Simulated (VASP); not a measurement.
# Band-edge properties of PbO, part 2 of 3

The runs below take PbO at its given cell and follow the band edges through several levels. The cell is generated by rule, not measured, and may not be a known phase.

VASP 6.6.1, plane waves and PAW; the level of theory is named at each step.

So far. Step 3 (Bands on a dense mesh): At 54.8 GPa the cell is away from the equilibrium volume of this level: left free, it would expand.

The structure was built from a prototype and need not be the compound's stable phase.

## Step 4: Bands with spin-orbit coupling

This step: PBE, spin-orbit coupling; plane waves and PAW (Pb_d, O); invented cell (VASP 6.6.1).

Spin-orbit coupling can split and shift the band edges, more so for heavy elements, so the bands are solved again with spinors.

The input, INCAR:

```
SYSTEM = PbO
PREC = Accurate
ENCUT = 520
EDIFF = 1E-06
NELM = 100
ISMEAR = 0
SIGMA = 0.02
LREAL = .FALSE.
ALGO = Normal
GGA = PE
LNONCOLLINEAR = .TRUE.
MAGMOM = 0 0 0 0 0 0
NBANDS = 32
GGA_COMPAT = .FALSE.
LASPH = .TRUE.
LSORBIT = .TRUE.
LORBIT = 11
LWAVE = .FALSE.
LCHARG = .FALSE.
KPAR = 4
ISIF = 2
```

The input, POSCAR:

```
PbO
1.0
    0.0000000000      2.4826100000      2.4826100000
    2.4826100000      0.0000000000      2.4826100000
    2.4826100000      2.4826100000      0.0000000000
Pb O
1 1
Direct
    0.0000000000      0.0000000000      0.0000000000
    0.2500000000      0.2500000000      0.2500000000
```

The input, KPOINTS:

```
Automatic mesh
0
Gamma
10 10 10
0 0 0
```

The input, KPOINTS_OPT:

```
Line mode
16
Line-mode
Reciprocal
  0.00000000   0.00000000   0.00000000 GAMMA
  0.50000000   0.00000000   0.50000000 X

  0.50000000   0.00000000   0.50000000 X
  0.50000000   0.25000000   0.75000000 W

  0.50000000   0.25000000   0.75000000 W
  0.37500000   0.37500000   0.75000000 K

  0.37500000   0.37500000   0.75000000 K
  0.00000000   0.00000000   0.00000000 GAMMA

  0.00000000   0.00000000   0.00000000 GAMMA
  0.50000000   0.50000000   0.50000000 L

  0.50000000   0.50000000   0.50000000 L
  0.62500000   0.25000000   0.62500000 U

  0.62500000   0.25000000   0.62500000 U
  0.50000000   0.25000000   0.75000000 W

  0.50000000   0.25000000   0.75000000 W
  0.50000000   0.50000000   0.50000000 L

  0.50000000   0.50000000   0.50000000 L
  0.37500000   0.37500000   0.75000000 K

  0.62500000   0.25000000   0.62500000 U
  0.50000000   0.00000000   0.50000000 X
```

The projector-augmented-wave data sets are Pb_d and O (PBE family, release 64).

The run is started by

```
$ mpirun -np 4 vasp_ncl
```

Output:

```text
[... set-up lines as in an earlier step ...]
 entering main loop
       N       E                     dE             d eps       ncg     rms          rms(c)
DAV:   1     0.249266743941E+03    0.24927E+03   -0.97247E+03  4744   0.161E+03
DAV:   2     0.191551446927E+02   -0.23011E+03   -0.21580E+03  4904   0.453E+02
DAV:   3    -0.990131926683E+01   -0.29056E+02   -0.28353E+02  5552   0.173E+02
DAV:   4    -0.110953465264E+02   -0.11940E+01   -0.11923E+01  5504   0.368E+01
DAV:   5    -0.111443250075E+02   -0.48978E-01   -0.48975E-01  6704   0.751E+00    0.904E+00
DAV:   6    -0.896435868707E+01    0.21800E+01   -0.90269E+00  7792   0.403E+01    0.312E+00
DAV:   7    -0.892293105434E+01    0.41428E-01   -0.11176E+00  6096   0.105E+01    0.141E+00
DAV:   8    -0.891639265704E+01    0.65384E-02   -0.16618E-01  6680   0.415E+00    0.489E-01
DAV:   9    -0.891162674080E+01    0.47659E-02   -0.18542E-02  7472   0.173E+00    0.162E-01
DAV:  10    -0.891176641991E+01   -0.13968E-03   -0.24066E-03  5320   0.397E-01    0.889E-02
DAV:  11    -0.891176634144E+01    0.78478E-07   -0.18355E-04  7192   0.185E-01    0.257E-02
DAV:  12    -0.891178586482E+01   -0.19523E-04   -0.27991E-04  7160   0.146E-01    0.437E-02
DAV:  13    -0.891175830300E+01    0.27562E-04   -0.77158E-05  7336   0.121E-01    0.138E-02
DAV:  14    -0.891175706014E+01    0.12429E-05   -0.92684E-06  5056   0.223E-02    0.443E-03
DAV:  15    -0.891175623074E+01    0.82940E-06   -0.10541E-06  4336   0.163E-02
   1 F= -.89117562E+01 E0= -.89117038E+01  d E =-.104872E-03  mag=    -0.0000     0.0000     0.0000
 Start KPOINTS_OPT (optional k-point list driver)
k-point batch [1-73\160]
       N       E                     dE             ncg
DAV:   1     0.134736022618E+05   -0.24379E+05     4752
DAV:   2    -0.275104606676E+04   -0.16225E+05     4872
DAV:   3    -0.473961945957E+04   -0.19886E+04     5616
DAV:   4    -0.482384805607E+04   -0.84229E+02     5504
DAV:   5    -0.482732148656E+04   -0.34734E+01     6904
DAV:   6    -0.482740329096E+04   -0.81804E-01     5952
DAV:   7    -0.482740529549E+04   -0.20045E-02     6944
DAV:   8    -0.482740531262E+04   -0.17128E-04     5136
DAV:   9    -0.482740531311E+04   -0.48528E-06     3816
[...]
k-point batch [147-160\160]
       N       E                     dE             ncg
DAV:   1     0.475180302886E+05   -0.87334E+04      896
DAV:   2     0.444829349105E+05   -0.30351E+04      968
DAV:   3     0.441313251770E+05   -0.35161E+03     1064
DAV:   4     0.441166442843E+05   -0.14681E+02     1096
DAV:   5     0.441160361084E+05   -0.60818E+00     1328
DAV:   6     0.441160203565E+05   -0.15752E-01     1152
DAV:   7     0.441160199366E+05   -0.41987E-03     1352
DAV:   8     0.441160199331E+05   -0.35103E-05     1048
DAV:   9     0.441160199330E+05   -0.82560E-07      720
```

Run time: 50 s. Hardware: 4 MPI ranks of Intel Xeon 6975P-C (Granite Rapids), shared host; peak memory 1.4 GiB.

OUTCAR, selected parts (step 4):

```text
The static configuration has the point symmetry T_d .

 Found     73 irreducible k-points:

   k-points           NKPTS =     73   k-points in BZ     NKDIM =     73   number of bands    NBANDS=     32

   NELECT =      20.0000    total number of electrons

 E-fermi :   9.8083

 k-point     1 :       0.0000    0.0000    0.0000
  band No.  band energies     occupation
    ...
     16       5.3838      1.00000
     17       5.3838      1.00000
     18       5.3838      1.00000
     19       5.3937      1.00000
     20       5.3937      1.00000
     21      13.9473      0.00000
     22      13.9473      0.00000
     23      16.6190      0.00000
     24      16.6190      0.00000
     25      16.6190      0.00000
    ...

 k-point     2 :       0.1000    0.0000    0.0000
  band No.  band energies     occupation
    ...
     16       5.2843      1.00000
     17       5.2845      1.00000
     18       5.3340      1.00000
     19       5.5511      1.00000
     20       5.5511      1.00000
     21      13.7214      0.00000
     22      13.7214      0.00000
     23      15.8513      0.00000
     24      15.8513      0.00000
     25      16.6930      0.00000
    ...

  Total       10.3101035     10.3101035     10.3101035      0.0000000      0.0000000     -0.0000000
  in kB      539.7816442    539.7816442    539.7816442      0.0000000      0.0000000     -0.0000000
  external PRESSURE =     539.7816442 kB  Pullay stress =       0.0000000 kB

 POSITION                                       TOTAL-FORCE (eV/Angst)
 -----------------------------------------------------------------------------------
      0.00000      0.00000      0.00000         0.000000     -0.000000     -0.000000
      1.24131      1.24131      1.24131        -0.000000      0.000000      0.000000
 -----------------------------------------------------------------------------------
    total drift:                                0.000001      0.000001      0.000001

  FREE ENERGIE OF THE ION-ELECTRON SYSTEM (eV)
  ---------------------------------------------------
  free  energy   TOTEN  =        -8.9117562307 eV

  energy  without entropy=       -8.9116513590  energy(sigma->0) =       -8.91170379

 Spin-Orbit-Coupling matrix elements
 Ion:    1  E_soc:     -0.8068032
 Ion:    2  E_soc:     -0.0014184

 total charge
# of ion       s       p       d       tot
------------------------------------------
    1        1.408   0.808   9.925  12.142
    2        1.640   3.442   0.000   5.082
--------------------------------------------------
tot          3.049   4.250   9.925  17.224

 magnetization (x)
# of ion       s       p       d       tot
------------------------------------------
    1       -0.000   0.000   0.000  -0.000
    2        0.000   0.000   0.000   0.000
--------------------------------------------------
tot         -0.000   0.000   0.000  -0.000

 magnetization (y)
# of ion       s       p       d       tot
------------------------------------------
    1        0.000   0.000  -0.000  -0.000
    2        0.000   0.000   0.000   0.000
--------------------------------------------------
tot          0.000   0.000  -0.000  -0.000

 magnetization (z)
# of ion       s       p       d       tot
------------------------------------------
    1        0.000   0.000   0.000   0.000
    2        0.000   0.000   0.000   0.000
--------------------------------------------------
tot          0.000   0.000   0.000   0.000

[... 6 parts as in an earlier step ...]

[... 6 further parts left out ...]
```

LASPH is switched on together with spin-orbit coupling, so the change from the scalar run holds both.

This step gave:

| Item | Value |
| --- | --- |
| SCF cycles | 15 |
| bands | 32 |
| irreducible k-points | 73 |
| free energy (TOTEN) | -8.912 eV |
| energy at zero smearing | -8.912 eV |
| Fermi energy | 9.808 eV |
| pressure | 53.98 GPa |

The spin moment in the PAW sphere vanishes on all atoms.

On-site spin-orbit energy by atom:

| atom | on-site spin-orbit energy (eV) |
| --- | --- |
| Pb1 | -0.807 |
| O2 | -0.001 |

Electronic bands along the path, in eV, zero at the Fermi level; # counts the bands kept:

```csv
point,#5,#6,#7,#8,#9,#10,#11,#12
Γ,-4.42,-4.42,-4.41,-4.41,4.14,4.14,6.81,6.81
0.53 of the way,-5.48,-5.48,-2.52,-2.52,1.83,1.83,5.64,5.64
X,-6.38,-6.38,-0.90,-0.90,-0.05,-0.05,5.59,5.59
0.47 of the way,-6.62,-6.49,-0.17,-0.02,0.00,0.01,4.92,5.13
W,-6.87,-6.63,0.05,0.07,1.34,1.63,2.84,4.24
0.47 of the way,-6.57,-6.32,-0.09,-0.08,1.02,1.06,3.46,4.28
K,-6.14,-6.07,-0.35,-0.31,0.72,0.73,3.82,4.31
0.47 of the way,-4.97,-4.89,-2.61,-2.45,2.44,2.51,4.01,4.16
Γ,-4.42,-4.42,-4.41,-4.41,4.14,4.14,6.81,6.81
0.47 of the way,-4.81,-4.73,-3.73,-3.73,2.73,2.73,5.54,5.54
L,-5.19,-5.19,-2.99,-2.99,1.66,1.66,5.51,5.51
0.47 of the way,-5.55,-5.49,-1.73,-1.57,1.65,1.74,3.98,4.31
U,-6.14,-6.07,-0.35,-0.31,0.72,0.73,3.82,4.31
0.47 of the way,-6.49,-6.26,-0.14,-0.11,0.95,0.98,3.55,4.29
W,-6.87,-6.63,0.05,0.07,1.34,1.63,2.84,4.24
0.47 of the way,-5.94,-5.68,-1.14,-1.00,1.63,1.81,3.37,3.92
L,-5.19,-5.19,-2.99,-2.99,1.66,1.66,5.51,5.51
0.53 of the way,-5.63,-5.57,-1.48,-1.34,1.61,1.72,3.74,4.13
K,-6.14,-6.07,-0.35,-0.31,0.72,0.73,3.82,4.31
jump to U,-6.14,-6.07,-0.35,-0.31,0.72,0.73,3.82,4.31
0.53 of the way,-6.41,-6.36,-0.59,-0.47,0.00,0.00,5.02,5.26
X,-6.38,-6.38,-0.90,-0.90,-0.05,-0.05,5.59,5.59
```

Of the projections kept (Pb, O), the largest for each band there; the rest of the weight can lie on other orbitals:

```csv
point,#5,#6,#7,#8,#9,#10,#11,#12
Γ,O 0.85,O 0.85,O 0.83,O 0.83,Pb 0.98,Pb 0.98,Pb 1.00,Pb 1.00
X,O 0.76,O 0.76,Pb 0.84,Pb 0.84,O 0.54,O 0.54,O 0.52,O 0.52
W,O 0.69,O 0.69,O 0.60,O 0.60,O 0.55,Pb 0.50,Pb 0.80,Pb 0.84
K,O 0.76,O 0.76,Pb 0.52,Pb 0.50,Pb 0.55,Pb 0.51,O 0.58,O 0.59
Γ,O 0.85,O 0.85,O 0.83,O 0.83,Pb 0.98,Pb 0.98,Pb 1.00,Pb 1.00
L,O 0.82,O 0.82,Pb 0.66,Pb 0.66,O 0.74,O 0.74,Pb 0.87,Pb 0.87
```

## Step 5: Orbitals for bands with HSE06

This step: PBE; plane waves and PAW (Pb_d, O); invented cell (VASP 6.6.1).

The hybrid starts from PBE orbitals, which saves many expensive cycles.

The input, INCAR:

```
SYSTEM = PbO
PREC = Accurate
ENCUT = 520
EDIFF = 1E-05
NELM = 100
ISMEAR = 0
SIGMA = 0.02
LREAL = .FALSE.
ALGO = Normal
GGA = PE
NBANDS = 16
LORBIT = 11
LWAVE = .TRUE.
LCHARG = .FALSE.
KPAR = 4
```

POSCAR is that of step 4.

The input, KPOINTS:

```
Automatic mesh
0
Gamma
6 6 6
0 0 0
```

The run is started by

```
$ mpirun -np 4 vasp_std
```

Output:

```text
[... set-up lines as in an earlier step ...]
 entering main loop
       N       E                     dE             d eps       ncg     rms          rms(c)
DAV:   1     0.168483585251E+03    0.16848E+03   -0.10812E+04   512   0.158E+03
DAV:   2    -0.624842422662E-01   -0.16855E+03   -0.16238E+03   544   0.377E+02
DAV:   3    -0.106413123175E+02   -0.10579E+02   -0.10543E+02   656   0.996E+01
DAV:   4    -0.108286693542E+02   -0.18736E+00   -0.18734E+00   616   0.144E+01
DAV:   5    -0.108357944225E+02   -0.71251E-02   -0.71250E-02   720   0.262E+00    0.917E+00
DAV:   6    -0.859667598209E+01    0.22391E+01   -0.12492E+01   776   0.396E+01    0.319E+00
DAV:   7    -0.853139421016E+01    0.65282E-01   -0.10164E+00   664   0.923E+00    0.135E+00
DAV:   8    -0.853052694074E+01    0.86727E-03   -0.19645E-01   608   0.461E+00    0.101E+00
DAV:   9    -0.851857404098E+01    0.11953E-01   -0.31610E-02   696   0.218E+00    0.220E-01
DAV:  10    -0.851835305681E+01    0.22098E-03   -0.26972E-03   624   0.510E-01    0.291E-02
DAV:  11    -0.851840039149E+01   -0.47335E-04   -0.10997E-04   656   0.797E-02    0.198E-02
DAV:  12    -0.851839874759E+01    0.16439E-05   -0.16977E-05   512   0.728E-02
   1 F= -.85183987E+01 E0= -.85181491E+01  d E =-.499338E-03
 writing wavefunctions
```

It took 2 s on 4 MPI ranks; peak memory 0.59 GiB.

OUTCAR, selected parts (step 5):

```text
   k-points           NKPTS =     16   k-points in BZ     NKDIM =     16   number of bands    NBANDS=     16

   NELECT =      20.0000    total number of electrons

 E-fermi :   9.9113

 k-point     1 :       0.0000    0.0000    0.0000
  band No.  band energies     occupation
    ...
      6      -7.5510      2.00000
      7       2.3132      2.00000
      8       5.4745      2.00000
      9       5.4745      2.00000
     10       5.4745      2.00000
     11      15.8284      0.00000
     12      15.8284      0.00000
     13      15.8284      0.00000
     14      20.1846      0.00000
     15      22.5042      0.00000
    ...

  Total       10.5381179     10.5381179     10.5381179      0.0000000     -0.0000000      0.0000000
  in kB      551.7192542    551.7192542    551.7192542      0.0000000     -0.0000000      0.0000000
  external PRESSURE =     551.7192542 kB  Pullay stress =       0.0000000 kB

 POSITION                                       TOTAL-FORCE (eV/Angst)
 -----------------------------------------------------------------------------------
      0.00000      0.00000      0.00000         0.000000      0.000000      0.000000
      1.24131      1.24131      1.24131        -0.000000     -0.000000     -0.000000
 -----------------------------------------------------------------------------------
    total drift:                                0.000000      0.000000      0.000000

  FREE ENERGIE OF THE ION-ELECTRON SYSTEM (eV)
  ---------------------------------------------------
  free  energy   TOTEN  =        -8.5183987476 eV

  energy  without entropy=       -8.5178994099  energy(sigma->0) =       -8.51814908

[... 6 parts as in an earlier step ...]

[... 10 further parts left out ...]
```

The k-mesh is coarse for a metal.

This step gave:

- SCF cycles: 12
- bands: 16
- irreducible k-points: 16
- free energy (TOTEN): -8.518 eV
- energy at zero smearing: -8.518 eV
- Fermi energy: 9.911 eV
- pressure: 55.17 GPa

The run ends at a pressure of 55.17 GPa.

(Continued in part 3 of 3.)

[Lines on the potential files, build, host, timing and source positions are cut from VASP's logs without a mark.]

[Logs are printed without paths, hosts, clocks, repeated set-up lines and the standing remarks that a program may print on its own settings, such as how far it seeks lower states.]

[Hosts, paths, dates, database ids (printed as entryN), source tags and the programs' standing remarks are cut or masked in the printed files.]

[In band tables of VASP the shares of atoms and orbitals are scaled to a sum of 1 inside the atoms' spheres.]
